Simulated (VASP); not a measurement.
# HfO2H14N2C4: core levels with PBE

HfO2H14N2C4, in a box:

```
Hf O H N C
1.0
    13.65211    0.00000    0.00000
     0.00000   13.85211    0.00000
     0.00000    0.00000   14.05211
Hf O H N C
1 2 14 2 4
Cartesian
  7.7129 6.9808 7.0075
  8.9333 7.8854 8.2349
  8.6897 5.9905 5.6344
  9.2549 8.7608 8.4766
  8.9692 5.1232 5.3252
  7.7477 8.3621 4.3030
  6.0168 8.5730 3.9500
  6.9386 9.9029 4.6944
  5.2815 9.9203 6.6140
  4.3972 8.5933 5.8223
  4.9985 8.3926 7.4878
  5.4478 5.1773 6.4697
  5.6439 3.9318 7.7282
  4.4718 5.2572 7.9528
  5.6022 5.9159 10.1021
  6.7663 4.5855 9.8918
  7.3519 6.2613 10.0642
  6.4929 8.2793 6.0020
  6.5100 5.8269 8.1826
  6.8149 8.8025 4.6829
  5.2407 8.8189 6.5042
  5.4772 5.0133 7.5587
  6.5615 5.6401 9.6227
```

```json
{
  "Program": "VASP 6.6.1",
  "Task": "core levels",
  "Functional": "PBE",
  "Potentials or basis": "VASP PAW PBE potentials, release 64 (Hf_pv, O, H, N, C)",
  "Cutoff": "520 eV",
  "k mesh": "1 × 1 × 1",
  "Occupations": "gaussian, width 0.01 eV",
  "Spin": "no spin polarisation",
  "Further INCAR settings": "ALGO = Fast; EDIFF = 1e-06"
}
```

| Property | Result |
| --- | --- |
| Largest force | 0.232 eV/Å |
| Gap between the frontier levels | 3.68 eV |

Forces on the atoms (eV/Å):
```
Hf   0.064 -0.008 -0.007
O   -0.130 -0.118 -0.120
O   -0.116  0.138  0.145
H    0.039  0.067  0.033
H    0.040 -0.078 -0.048
H    0.023 -0.009 -0.012
H   -0.015 -0.004 -0.018
H    0.003  0.022 -0.001
H   -0.001  0.021  0.002
H   -0.021 -0.005 -0.014
H   -0.009 -0.006  0.019
H   -0.001  0.003 -0.026
H    0.000 -0.016  0.001
H   -0.024  0.004  0.007
H   -0.018  0.004  0.011
H    0.001 -0.014  0.006
H    0.014  0.010  0.006
N    0.077 -0.078  0.059
N    0.077  0.077 -0.056
C    0.014  0.003 -0.015
C   -0.021  0.001  0.021
C   -0.008 -0.013 -0.012
C    0.012 -0.001  0.018
```

Levels at points of the mesh, in eV from the valence-band top:
```tsv
k point	band 29	band 30	band 31	band 32	band 33	band 34
(0.00, 0.00, 0.00)	-2.20	-0.44	0.00	3.68	4.09	4.38
```

Core levels (eV, on the scale of the bands):
```csv
atom,levels
1 Hf,"1s -65259.3, 2s -11158.0, 2p -9795.2, 3s -2541.3, 3p -2134.4, 3d -1653.5, 4s -510.8, 4p -377.4, 4d -205.1, 4f -15.4, 5s -65.5"
2 O,1s -509.7
3 O,1s -509.6
18 N,1s -379.8
19 N,1s -379.9
20 C,1s -269.1
```

Wall time 69 s on 8 MPI ranks on Intel(R) Xeon(R) 6975P-C (Granite Rapids), with other jobs on the host, peak memory 0.6 GiB a rank.

Caveat: spin-orbit coupling is left out, which moves the levels of the heavy elements. A hybrid or GW would open this gap; PBE tends to underestimate it.
